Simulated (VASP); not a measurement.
# Hf6TaAlO16 in VASP: single point with PBE

Aim: the single point of Hf6TaAlO16 with PBE.

Program: VASP 6.6.1. These are calculated values, not measurements. Logs are shortened: lines on timing, memory, paths and dates and some standing lists are left out, and cuts for length are marked.

## 1. The cell of the first run

The typed cell holds 24 atoms: a = 7.198 Å, b = 7.198 Å, c = 7.197 Å, α = 60.02°, β = 60.02°, γ = 60.02°.

## 2. Single point, PBE

INCAR

```
  ALGO = Normal
  EDIFF = 1E-6
  ENCUT = 520
  GGA = PE
  ISIF = 2
  ISMEAR = 0
  ISYM = 0
  LASPH = True
  LCHARG = False
  LREAL = Auto
  LWAVE = False
  NBANDS = 103
  NELM = 100
  PREC = Accurate
  SIGMA = 0.1
```

KPOINTS

```
Automatic mesh
0
Gamma
  2 2 2
  0.5 0.5 0.5
```

POSCAR

```
Hf6TaAlO16
1.0
   -5.0894973480      5.0895023451     -0.0017252528
   -5.0894982418     -0.0017261467      5.0894130464
    0.0016048666      5.0893819588      5.0892917663
O Al Hf Ta
16 1 6 1
Direct
    0.8572582776      0.8575230386      0.4272106528
    0.3494413042      0.9497856677      0.3505667141
    0.9495131780      0.3497196423      0.3505850520
    0.8573215450      0.8576240283      0.8584803329
    0.3494816319      0.3497882914      0.3506596584
    0.4260548196      0.8575431452      0.8584002777
    0.8572706819      0.4263170629      0.8583846805
    0.3494315396      0.3496926219      0.9506831729
    0.6045581447      0.6048119692      0.1854498071
    0.1068514161      0.6778146411      0.1079796864
    0.6775314901      0.1071587834      0.1080084702
    0.6044881723      0.6047957447      0.6056648614
    0.1067081464      0.1070534168      0.1078928818
    0.1843421509      0.6048231324      0.6057087193
    0.6045329699      0.1846439338      0.6056753544
    0.1068492284      0.1071116826      0.6786819941
    0.4994524099      0.4997626272      0.5005469591
    0.4998516612     -0.0006053041      1.0002068220
    0.9991172548      0.5001271303      0.0002176220
   -0.0008981882      0.9994109377      0.5009788651
    0.4999026876      0.5001740930      0.0002256369
    0.4998789624      0.9994052305      0.5010267726
   -0.0009027331      0.5001827119      0.5010360933
    0.9994005126      0.9996841042      1.0005712410
```

Potentials or basis: VASP PAW PBE potentials, release 64 (O, Al, Hf_pv, Ta_pv).

The run is started by

```sh
cat potpaw_PBE.64/O/POTCAR potpaw_PBE.64/Al/POTCAR potpaw_PBE.64/Hf_pv/POTCAR potpaw_PBE.64/Ta_pv/POTCAR > POTCAR
mpirun -np 1 vasp_std > vasp.out
```

OUTCAR:

```text
EDIFF = 1E-6
   ENCUT = 520
   GGA = PE
   ISIF = 2
   ISMEAR = 0
   ISYM = 0
   LASPH = True
   LREAL = Auto
   NELM = 100
   PREC = Accurate

 ion  position               nearest neighbor table
   1  0.857  0.858  0.427-  23 2.12  20 2.12  22 2.12  24 2.51
   2  0.349  0.950  0.351-  20 2.10  18 2.10  22 2.10  17 2.65
   3  0.950  0.350  0.351-  20 2.10  19 2.10  23 2.10  17 2.65
   4  0.857  0.858  0.858-  18 2.12  20 2.12  19 2.12  24 2.50
   5  0.349  0.350  0.351-  22 2.10  23 2.10  21 2.10  17 2.64
   6  0.426  0.858  0.858-  18 2.12  22 2.12  21 2.12  24 2.51
[... 8 lines left out ...]
  15  0.605  0.185  0.606-  17 1.85  22 2.34  18 2.34  20 2.34
  16  0.107  0.107  0.679-  24 1.89  20 2.33  22 2.33  23 2.33
  17  0.499  0.500  0.501-  12 1.85   9 1.85  14 1.85  15 1.85   5 2.64   2 2.65   3 2.65   8 2.65
                            21 3.60  22 3.60  23 3.60  22 3.60  21 3.60  23 3.60  18 3.60  19 3.60
  18  0.500  0.999  0.000-   8 2.10   2 2.10   6 2.12   4 2.12  11 2.33  13 2.33  15 2.34   9 2.34
                            22 3.59  21 3.59  20 3.59  19 3.59  24 3.60  24 3.60  17 3.60  17 3.60
  19  0.999  0.500  0.000-   8 2.10   3 2.10   7 2.12   4 2.12  10 2.33  13 2.33  14 2.34   9 2.34
                            23 3.59  21 3.59  20 3.59  18 3.59  24 3.60  24 3.60  17 3.60  17 3.60
  20  0.999  0.999  0.501-   3 2.10   2 2.10   1 2.12   4 2.12  16 2.33  13 2.33  15 2.34  14 2.34
                            23 3.59  22 3.59  18 3.59  19 3.59  24 3.60  24 3.60  17 3.60  17 3.60
  21  0.500  0.500  0.000-   8 2.10   5 2.10   7 2.12   6 2.12  11 2.33  10 2.33   9 2.34  12 2.34
                            18 3.59  19 3.59  23 3.59  22 3.59  17 3.60  17 3.60  24 3.60  24 3.60
  22  0.500  0.999  0.501-   2 2.10   5 2.10   6 2.12   1 2.12  11 2.33  16 2.33  15 2.34  12 2.34
                            18 3.59  20 3.59  21 3.59  23 3.59  17 3.60  17 3.60  24 3.60  24 3.60
  23  0.999  0.500  0.501-   3 2.10   5 2.10   7 2.12   1 2.12  10 2.33  16 2.33  14 2.34  12 2.34
                            19 3.59  20 3.59  21 3.59  22 3.59  17 3.60  17 3.60  24 3.60  24 3.60
  24  0.999  1.000  0.001-  13 1.89  11 1.89  10 1.89  16 1.89   4 2.50   1 2.51   7 2.51   6 2.51
                            20 3.60  19 3.60  18 3.60  20 3.60  19 3.60  18 3.60  23 3.60  22 3.60

IMPORTANT INFORMATION: All symmetrisations will be switched off!
NOSYMM: (Re-)initialisation of all symmetry stuff for point group C_1.

----------------------------------------------------------------------------------------

                                     Primitive cell

  volume of cell :     263.7870

  direct lattice vectors                    reciprocal lattice vectors
    -5.089497348  5.089502345 -0.001725253    -0.098226055  0.098223620 -0.098194386
    -5.089498242 -0.001726147  5.089413046    -0.098226021 -0.098192628  0.098225343
     0.001604867  5.089381959  5.089291766     0.098195064  0.098228266  0.098230023

  length of vectors
     7.197639915  7.197577404  7.197409394     0.170112829  0.170112791  0.170118195

  position of ions in fractional coordinates (direct lattice)
     0.857258278  0.857523039  0.427210653
     0.349441304  0.949785668  0.350566714
     0.949513178  0.349719642  0.350585052
     0.857321545  0.857624028  0.858480333
     0.349481632  0.349788291  0.350659658
     0.426054820  0.857543145  0.858400278
[... 16 lines left out ...]
     0.999097267  0.500182712  0.501036093
     0.999400513  0.999684104  0.000571241

  ion indices of the primitive-cell ions
   primitive index   ion index
                 1           1
                 2           2
                 3           3
                 4           4
                 5           5
                 6           6
[... 16 lines left out ...]
                23          23
                24          24

----------------------------------------------------------------------------------------

 KPOINTS: Automatic mesh

Automatic generation of k-mesh.
 Grid dimensions read from file:
 generate k-points for:    2    2    2

 Generating k-lattice:

  Cartesian coordinates                     Fractional coordinates (reciprocal lattice)
    -0.049113028  0.049111810 -0.049097193     0.500000000 -0.000000000  0.000000000
    -0.049113011 -0.049096314  0.049112672     0.000000000  0.500000000  0.000000000
     0.049097532  0.049114133  0.049115012    -0.000000000  0.000000000  0.500000000

  Length of vectors
     0.085056415  0.085056395  0.085059097

  Shift w.r.t. Gamma in fractional coordinates (k-lattice)
     0.500000000  0.500000000  0.500000000

 Subroutine IBZKPT returns following result:
 ===========================================

 Found      4 irreducible k-points:

 Following reciprocal coordinates:
            Coordinates               Weight
  0.250000  0.250000  0.250000      2.000000
 -0.250000  0.250000  0.250000      2.000000
 -0.250000  0.250000 -0.250000      2.000000
 -0.250000 -0.250000  0.250000      2.000000
   k-points           NKPTS =      4   k-points in BZ     NKDIM =      4   number of bands    NBANDS=    103
   number of dos      NEDOS =    301   number of ions     NIONS =     24
   total plane-waves  NPLWV = 157464
   dimension x,y,z NGX =    54 NGY =   54 NGZ =   54
   dimension x,y,z NGXF=   108 NGYF=  108 NGZF=  108
   ions per type =              16   1   6   1
   NGX,Y,Z   is equivalent  to a cutoff of  12.47, 12.47, 12.47 a.u.
   NGXF,Y,Z  is equivalent  to a cutoff of  24.95, 24.95, 24.95 a.u.
 SYSTEM =  unknown system
   PREC   = accura    normal or accurate (medium, high low for compatibility)
   ISTART =      0    job   : 0-new  1-cont  2-samecut
   ICHARG =      2    charge: 1-file 2-atom 10-const
   ISPIN  =      1    spin polarized calculation?
   LNONCOLLINEAR =      F non collinear calculations
   LSORBIT =      F    spin-orbit coupling
   LASPH  =      T    aspherical Exc in radial PAW
   ENCUT  =  520.0 eV  38.22 Ry    6.18 a.u.  13.38 13.38 13.38*2*pi/ulx,y,z
   NELM   =    100;   NELMIN=  2; NELMDL= -5     # of ELM steps
   EDIFF  = 0.1E-05   stopping-criterion for ELM
   LREAL  =      T    real-space projection
   EDIFFG = 0.1E-04   stopping-criterion for IOM
   NSW    =      0    number of steps for IOM
   IBRION =     -1    ionic relax: 0-MD 1-quasi-New 2-CG
   NFREE  =      0    steps in history (QN), initial steepest desc. (CG)
   ISIF   =      2    stress and relaxation
   ISYM   =      0    0-nonsym 1-usesym 2-fastsym
   POTIM  = 0.5000    time-step for ionic-motion
   TEBEG  =    0.0;   TEEND  =   0.0 temperature during run
   PSTRESS=    0.0 pullay stress
   NELECT =     170.0000    total number of electrons
   NUPDOWN=      -1.0000    fix difference up-down
   EMIN   =  10.00;   EMAX   =-10.00  energy-range for DOS
   EFERMI =   0.00;   METHOD = LEGACY
   ISMEAR =     0;   SIGMA  =   0.10  broadening in eV -4-tet -1-fermi 0-gaus
   EFERMI_NEDOS =   21; number of points for ismear=-14 and -15
   IALGO  =     38    algorithm
   IMIX   =      4    mixing-type and parameters
     AMIX     =   0.40;   BMIX     =  1.00
     AMIX_MAG =   1.60;   BMIX_MAG =  1.00
  volume/ion in A,a.u.               =      10.99        74.17
  Fermi-wavevector in a.u.,A,eV,Ry     =   1.414078  2.672220 27.206436  1.999617
  Thomas-Fermi vector in A             =   2.535657
   LORBIT       =      0    0 simple, 1 ext, 2 COOP (PROOUT), +10 PAW based schemes
   GGA     = PE    functional components
   LHFCALC =     F    Hartree Fock is set to
   AEXX    =    0.0000 exact exchange contribution
   IVDW    =     0    specifies the selected vdW correction
   LEPSILON=     F    determine dielectric tensor
   LRPA    =     F    only Hartree local field effects (RPA)
 non-spin polarized calculation
 Gauss-broadening in eV      SIGMA  =   0.10
  energy-cutoff  :      520.00
  volume of cell :      263.79
 maximum number of plane-waves:      7126
 NGX is ok and might be reduce to    54
   NGX = 27   NGY = 27   NGZ = 27

 number of electron     169.9999971 magnetization

 Free energy of the ion-electron system (eV)
  ---------------------------------------------------
  ext. energy  EPLUGINS =         0.00000000
  ---------------------------------------------------
  free energy    TOTEN  =      -234.22496648 eV

  energy without entropy =     -234.22496648  energy(sigma->0) =     -234.22496648

 E-fermi :   4.3467     XC(G=0): -11.6147

 val. band max:        3.8546657949   @ k =  -0.2500   0.2500   0.2500
 cond. band min:       7.5204367770   @ k =   0.2500   0.2500   0.2500
 fundamental gap:      3.6657709821
 Fermi energy:         4.3467447467

 k-point     1 :       0.2500    0.2500    0.2500
  band No.  band energies     occupation
      1     -30.9449      2.00000
      2     -30.9448      2.00000
      3     -30.9441      2.00000
      4     -26.0765      2.00000
      5     -26.0477      2.00000
      6     -26.0475      2.00000
[... 89 lines left out ...]
     96       9.2959      0.00000
     97       9.3253      0.00000

 k-point     2 :      -0.2500    0.2500    0.2500
  band No.  band energies     occupation
      1     -30.9444      2.00000
      2     -30.9441      2.00000
      3     -30.9435      2.00000
      4     -26.0587      2.00000
      5     -26.0175      2.00000
      6     -26.0062      2.00000
[... 89 lines left out ...]
     96       9.3882      0.00000
     97       9.4074      0.00000

 k-point     3 :      -0.2500    0.2500   -0.2500
  band No.  band energies     occupation
      1     -30.9444      2.00000
      2     -30.9441      2.00000
      3     -30.9435      2.00000
      4     -26.0585      2.00000
      5     -26.0175      2.00000
      6     -26.0064      2.00000
[... 89 lines left out ...]
     96       9.3882      0.00000
     97       9.4073      0.00000

 k-point     4 :      -0.2500   -0.2500    0.2500
  band No.  band energies     occupation
      1     -30.9444      2.00000
      2     -30.9441      2.00000
      3     -30.9434      2.00000
      4     -26.0585      2.00000
      5     -26.0175      2.00000
      6     -26.0064      2.00000
[... 89 lines left out ...]
     96       9.3881      0.00000
     97       9.4074      0.00000
 [bands above 97 left out]

------------------------ aborting loop because EDIFF is reached ----------------------------------------

  FORCE on cell =-STRESS in cart. coord.  units (eV):
  Direction    XX          YY          ZZ          XY          YZ          ZX
  --------------------------------------------------------------------------------------
  -------------------------------------------------------------------------------------
  Total       -4.2446980     -4.2520730     -4.2530455      0.0018626     -0.0040170      0.0045293
  in kB      -25.7812561    -25.8260496    -25.8319563      0.0113130     -0.0243980      0.0275099
  external PRESSURE =     -25.8130873 kB  Pullay stress =       0.0000000 kB

 VOLUME and BASIS-vectors are now :
 -----------------------------------------------------------------------------
  energy-cutoff  :      520.00
  volume of cell :      263.79
      direct lattice vectors                 reciprocal lattice vectors
    -5.089497348  5.089502345 -0.001725253    -0.098226055  0.098223620 -0.098194386
    -5.089498242 -0.001726147  5.089413046    -0.098226021 -0.098192628  0.098225343
     0.001604867  5.089381959  5.089291766     0.098195064  0.098228266  0.098230023

 POSITION                                       TOTAL-FORCE (eV/Angst)
 -----------------------------------------------------------------------------------
     -8.72669      6.53578      6.53701         0.039141      0.040960      0.041822
     -6.61185      3.56101      6.61738        -0.026239     -0.023836      0.024169
     -6.61188      6.61621      3.56246        -0.025359      0.022619     -0.022879
     -8.72683      8.73099      8.73238         0.039828     -0.041227     -0.040900
     -3.55837      3.56272      3.56422         0.023536     -0.025693     -0.025268
     -6.53149      6.53565      8.73231        -0.042868      0.040533     -0.040577
[... 16 lines left out ...]
     -7.62978      7.63401      5.09383         0.000770      0.000096     -0.032131
    -10.17434      5.08763      5.08899        -0.000845      0.000452      0.001434
 -----------------------------------------------------------------------------------
    total drift:                               -0.004708     -0.001787     -0.000239

  FREE ENERGIE OF THE ION-ELECTRON SYSTEM (eV)
  ---------------------------------------------------
  free  energy   TOTEN  =      -234.2249664823 eV

  energy  without entropy=     -234.2249664823  energy(sigma->0) =     -234.22496648
```

Wall time 2.1 min (1 thread of Intel Xeon 6975P-C (Granite Rapids), shared host); peak memory 0.43 GiB.

What came out:

```
Free energy            : -234.2250 eV
Pressure               : -2.6 GPa
Largest force          : 0.267 eV/Å
Band gap on the k mesh : 3.67 eV (least direct gap 3.68 eV)
```

Forces in eV/Å, atoms in the order of the input:
```
O    0.039  0.041  0.042
O   -0.026 -0.024  0.024
O   -0.025  0.023 -0.023
O    0.040 -0.041 -0.041
O    0.024 -0.026 -0.025
O   -0.043  0.041 -0.041
O   -0.043 -0.041  0.041
O    0.024  0.025  0.024
O   -0.061 -0.062 -0.062
O    0.155  0.154 -0.153
O    0.156 -0.153  0.153
O   -0.061  0.060  0.060
O   -0.153  0.154  0.153
O    0.060 -0.061  0.059
O    0.061  0.060 -0.062
O   -0.153 -0.153 -0.154
Al   0.001  0.003  0.002
Hf   0.002  0.000  0.033
Hf   0.002  0.031  0.000
Hf  -0.030  0.000 -0.001
Hf   0.033  0.001  0.001
Hf   0.001 -0.031  0.000
Hf   0.001  0.000 -0.032
Ta  -0.001  0.000  0.001
```

Levels at points of the mesh, in eV from the valence-band top:
```tsv
k point	band 81	band 82	band 83	band 84	band 85	band 86	band 87	band 88	band 89	band 90
(0.25, 0.25, 0.25)	-0.97	-0.97	-0.30	-0.05	-0.05	3.67	3.67	4.20	4.20	4.66
```

Caveat: spin-orbit coupling is left out, which moves the levels of the heavy elements; a shifted mesh leaves out Γ, where band edges can lie. A k mesh can miss the band edges.
